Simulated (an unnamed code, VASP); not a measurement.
One calculation of AsP, two programs

```xyz
2
Lattice="3.5607 0.0000 0.0000 -1.7803 3.0836 0.0000 0.0000 0.0000 28.0000" Properties=species:S:1:pos:R:3 pbc="T T T"
P     0.0000    2.0558   14.6620
As    1.7803    1.0279   13.3380
```

Change from the starting cell: biaxial strain +0.040, atoms relaxed.

Alike in both runs: task relaxation of the atoms; functional PBE; dispersion D3(BJ); k mesh 9 × 9 × 1; occupations gaussian, width 0.02 eV; no spin polarisation.

|  | VASP | unnamed code |
| --- | --- | --- |
| version | VASP 6.6.1 | unnamed code |
| potentials or method | VASP PAW PBE potentials, release 64 (P, As) | scalar-relativistic, plane waves, PAW |
| plane-wave cutoff (eV) | 520 | 420 |
| valence electrons in the cell | 10 | 20 |

```tsv
	VASP	unnamed code	unnamed code less VASP
gap on the k mesh at the Fermi level, each at its own relaxed structure (eV)	1.77	1.76	-0.008
energy change over the relaxation (meV/atom)	-3	-3	-0.3
```

The two sets of potentials don't hold the same shells in valence. The unnamed code warned: «stress_scf_threshold_loose».
